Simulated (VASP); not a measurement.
Level of theory: exact exchange on PBE orbitals, VASP's PBE PAW potentials (set 64) (plane waves; VASP).

VASP ran on this input.

**INCAR**
```
! general
SYSTEM   = Si
PREC     = Normal
ENCUT    = 350
LREAL    = .FALSE.
LASPH    = .TRUE.
ISYM     = 3

! electronic loop
EDIFF    = 1E-8
NELM     = 1
ALGO     = Eigenval

! smearing
ISMEAR   = 0
SIGMA    = 0.01

! functional
GGA      = PE
AGGAC    = 0.0
ALDAC    = 0.0
LHFCALC  = .TRUE.
AEXX     = 1.0
PRECFOCK = Normal

! output
LWAVE    = .FALSE.
LCHARG   = .FALSE.
```

### KPOINTS
```
Automatic mesh
0
Gamma
6 6 6
0 0 0
```

File POSCAR:
```
Si
1
    0.0000000000     2.7155000000     2.7155000000
    2.7155000000     0.0000000000     2.7155000000
    2.7155000000     2.7155000000     0.0000000000
Si
2
Direct
  0.0000000000   0.0000000000   0.0000000000
  0.2500000000   0.2500000000   0.2500000000
```

POTCAR, in this order: Si_GW (PBE.64 set). Program: vasp_std. Read from the step before: WAVECAR.

Output

### OSZICAR
```
       N       E                     dE             d eps       ncg     rms          rms(c)
EIG:   1    -0.184806135108E+02   -0.18481E+02    0.00000E+00     0   0.000E+00
   1 F= -.18480614E+02 E0= -.18480614E+02  d E =-.836313E-21
```

**OUTCAR**
```
------------------------ aborting loop because EDIFF is reached ----------------------------------------
  volume of cell :       40.05
      direct lattice vectors                 reciprocal lattice vectors
     0.000000000  2.715500000  2.715500000    -0.184128153  0.184128153  0.184128153
     2.715500000  0.000000000  2.715500000     0.184128153 -0.184128153  0.184128153
     2.715500000  2.715500000  0.000000000     0.184128153  0.184128153 -0.184128153
 POSITION                                       TOTAL-FORCE (eV/Angst)
 -----------------------------------------------------------------------------------
      0.00000      0.00000      0.00000        -0.000000      0.000000      0.000000
      1.35775      1.35775      1.35775         0.000000     -0.000000     -0.000000
 -----------------------------------------------------------------------------------
    total drift:                                0.000000     -0.000000      0.000000
  FREE ENERGIE OF THE ION-ELECTRON SYSTEM (eV)
  ---------------------------------------------------
  free  energy   TOTEN  =       -18.4806135108 eV

  energy  without entropy=      -18.4806135108  energy(sigma->0) =      -18.48061351

  exchange ACFDT corr.  =         0.00000000  see jH, gK, PRB 81, 115126
```
(Selected blocks of OUTCAR.)

The energy holds exact exchange and no correlation. The mesh is coarse, so the exchange energy may not be converged in k-points.

The compound is Si in the diamond structure. The cell was not relaxed at this level.
